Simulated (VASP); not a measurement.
# Na3SeBr (antiperovskite type (invented)) in VASP: further runs, part 2 of 2

VASP 6.6.1.

### Step 3. Single point, LDA (strain zz of -0.005)

INCAR reads:

```
SYSTEM = Na3SeBr
PREC = Accurate ; ENCUT = 520
EDIFF = 1E-6 ; ISMEAR = 0
SIGMA = 0.01 ; LREAL = .False.
LASPH = .True. ; NELM = 100
ALGO = Normal ; ISIF = 2
LWAVE = .False. ; LCHARG = .False.
NBANDS = 25
```

KPOINTS reads:

```
Automatic mesh
0
Gamma
  4 4 4
  0 0 0
```

POSCAR reads:

```
Na3SeBr
1.0
    5.2822328011      0.0000000000      0.0000000000
    0.0000000000      5.2822328011      0.0000000000
    0.0000000000      0.0000000000      5.2558216371
Br Se Na
1 1 3
Direct
    0.0000000000      0.0000000000      0.0000000000
    0.5000000000      0.5000000000      0.5000000000
    0.5000000000      0.5000000000      0.0000000000
    0.5000000000      0.0000000000      0.5000000000
    0.0000000000      0.5000000000      0.5000000000
```

Potentials or basis: VASP PAW LDA potentials, release 64 (Br, Se, Na_pv).

Run with:

```
> cat potpaw_LDA.64/Br/POTCAR potpaw_LDA.64/Se/POTCAR potpaw_LDA.64/Na_pv/POTCAR > POTCAR
> mpirun -np 1 vasp_std > vasp.out
```

OUTCAR:

```text
SYSTEM = Na3SeBr
   PREC = Accurate
   ENCUT = 520
   EDIFF = 1E-6
   ISMEAR = 0
   LREAL = .False.
   LASPH = .True.
   NELM = 100
   ISIF = 2

 ion  position               nearest neighbor table
   1  0.000  0.000  0.000-
   2  0.500  0.500  0.500-   3 2.63   3 2.63   5 2.64   4 2.64   4 2.64   5 2.64
   3  0.500  0.500  0.000-   2 2.63   2 2.63
   4  0.500  0.000  0.500-   2 2.64   2 2.64
   5  0.000  0.500  0.500-   2 2.64   2 2.64

  LATTYP: Found a simple tetragonal cell.
 ALAT       =     5.2822328011
 C/A-ratio  =     0.9950000000

  Lattice vectors:

 A1 = (   5.2822328011,   0.0000000000,   0.0000000000)
 A2 = (   0.0000000000,   5.2822328011,   0.0000000000)
 A3 = (   0.0000000000,   0.0000000000,   5.2558216371)

Analysis of symmetry for initial positions (statically):
=====================================================================
 Subroutine PRICEL returns:
 Original cell was already a primitive cell.

 Routine SETGRP: Setting up the symmetry group for a
 simple tetragonal supercell.

 Subroutine GETGRP returns: Found 16 space group operations
 (whereof 16 operations were pure point group operations)
 out of a pool of 16 trial point group operations.

The static configuration has the point symmetry D_4h.

Analysis of symmetry for dynamics (positions and initial velocities):
=====================================================================
 Subroutine PRICEL returns:
 Original cell was already a primitive cell.

 Routine SETGRP: Setting up the symmetry group for a
 simple tetragonal supercell.

 Subroutine GETGRP returns: Found 16 space group operations
 (whereof 16 operations were pure point group operations)
 out of a pool of 16 trial point group operations.
[... 115 lines left out ...]
   ISMEAR =     0;   SIGMA  =   0.01  broadening in eV -4-tet -1-fermi 0-gaus
   EFERMI_NEDOS =   21; number of points for ismear=-14 and -15
   IALGO  =     38    algorithm
   IMIX   =      4    mixing-type and parameters
     AMIX     =   0.40;   BMIX     =  1.00
     AMIX_MAG =   1.60;   BMIX_MAG =  1.00
  volume/ion in A,a.u.               =      29.33       197.93
  Fermi-wavevector in a.u.,A,eV,Ry     =   1.005717  1.900530 13.761847  1.011467
  Thomas-Fermi vector in A             =   2.138414
   LORBIT       =      0    0 simple, 1 ext, 2 COOP (PROOUT), +10 PAW based schemes
   GGA     = CA    functional components
   LHFCALC =     F    Hartree Fock is set to
   AEXX    =    0.0000 exact exchange contribution
   IVDW    =     0    specifies the selected vdW correction
   LEPSILON=     F    determine dielectric tensor
   LRPA    =     F    only Hartree local field effects (RPA)
 non-spin polarized calculation
 Gauss-broadening in eV      SIGMA  =   0.01
  energy-cutoff  :      520.00
  volume of cell :      146.65
 maximum number of plane-waves:      3964
 NGX is ok and might be reduce to    40
   NGX = 19   NGY = 19   NGZ = 19

 number of electron      34.0000001 magnetization

 Free energy of the ion-electron system (eV)
  ---------------------------------------------------
  ext. energy  EPLUGINS =         0.00000000
  ---------------------------------------------------
  free energy    TOTEN  =       -16.07146966 eV

  energy without entropy =      -16.07146966  energy(sigma->0) =      -16.07146966

 E-fermi :  -0.7848     XC(G=0):  -7.7305

 val. band max:       -0.8704386133   @ k =   0.0000   0.0000   0.0000
 cond. band min:       1.3724751826   @ k =   0.0000   0.0000   0.0000
 fundamental gap:      2.2429137960
 Fermi energy:        -0.7848113523

 k-point     1 :       0.0000    0.0000    0.0000
  band No.  band energies     occupation
      1     -23.1856      2.00000
      2     -23.1828      2.00000
      3     -23.1828      2.00000
      4     -23.1779      2.00000
      5     -23.1657      2.00000
      6     -23.1657      2.00000
[... 493 lines left out ...]
     24       7.1399      0.00000
     25       7.7269      0.00000

------------------------ aborting loop because EDIFF is reached ----------------------------------------

  FORCE on cell =-STRESS in cart. coord.  units (eV):
  Direction    XX          YY          ZZ          XY          YZ          ZX
  --------------------------------------------------------------------------------------
  -------------------------------------------------------------------------------------
  Total        0.0520457      0.0520457      0.2810621      0.0000000      0.0000000      0.0000000
  in kB        0.5686167      0.5686167      3.0706981      0.0000000      0.0000000      0.0000000
  external PRESSURE =       1.4026438 kB  Pullay stress =       0.0000000 kB

 VOLUME and BASIS-vectors are now :
 -----------------------------------------------------------------------------
  energy-cutoff  :      520.00
  volume of cell :      146.65
      direct lattice vectors                 reciprocal lattice vectors
     5.282232801  0.000000000  0.000000000     0.189313883  0.000000000  0.000000000
     0.000000000  5.282232801  0.000000000     0.000000000  0.189313883  0.000000000
     0.000000000  0.000000000  5.255821637     0.000000000  0.000000000  0.190265209

 POSITION                                       TOTAL-FORCE (eV/Angst)
 -----------------------------------------------------------------------------------
      0.00000      0.00000      0.00000         0.000000      0.000000      0.000000
      2.64112      2.64112      2.62791         0.000000      0.000000      0.000000
      2.64112      2.64112      0.00000         0.000000      0.000000      0.000000
      2.64112      0.00000      2.62791         0.000000      0.000000      0.000000
      0.00000      2.64112      2.62791         0.000000      0.000000      0.000000
 -----------------------------------------------------------------------------------
    total drift:                               -0.000000     -0.000000     -0.000000

  FREE ENERGIE OF THE ION-ELECTRON SYSTEM (eV)
  ---------------------------------------------------
  free  energy   TOTEN  =       -16.0714696602 eV

  energy  without entropy=      -16.0714696602  energy(sigma->0) =      -16.07146966
```

Wall time 53 s (1 thread of Intel Xeon Platinum 8488C (Sapphire Rapids), shared host); peak memory 0.23 GiB.

What came out:

```
Free energy            : -16.0715 eV
Pressure               : 0.1 GPa
Band gap on the k mesh : 2.24 eV, direct
```

Levels at points of the mesh, in eV from the valence-band top:
```csv
k point,band 13,band 14,band 15,band 16,band 17,band 18,band 19,band 20,band 21,band 22
"(0.00, 0.00, 0.00)",-1.23,-1.21,0.00,0.00,0.00,2.24,4.85,4.88,7.76,7.80
"(0.50, 0.00, 0.00)",-1.02,-1.01,-1.01,-0.25,-0.24,4.73,4.74,5.91,6.64,7.15
"(0.50, 0.50, 0.00)",-1.83,-0.96,-0.22,-0.22,-0.18,4.01,4.63,6.27,6.27,6.80
"(0.00, 0.00, 0.50)",-1.01,-1.01,-1.01,-0.24,-0.24,4.74,4.75,5.89,6.63,7.14
"(0.50, 0.00, 0.50)",-1.82,-0.97,-0.23,-0.23,-0.19,4.00,4.62,6.23,6.24,6.80
"(0.50, 0.50, 0.50)",-1.34,-1.34,-0.85,-0.84,-0.84,5.78,5.78,5.81,6.73,6.73
```

Caveat: the cell differs from its parent crystal (strain zz of -0.005).
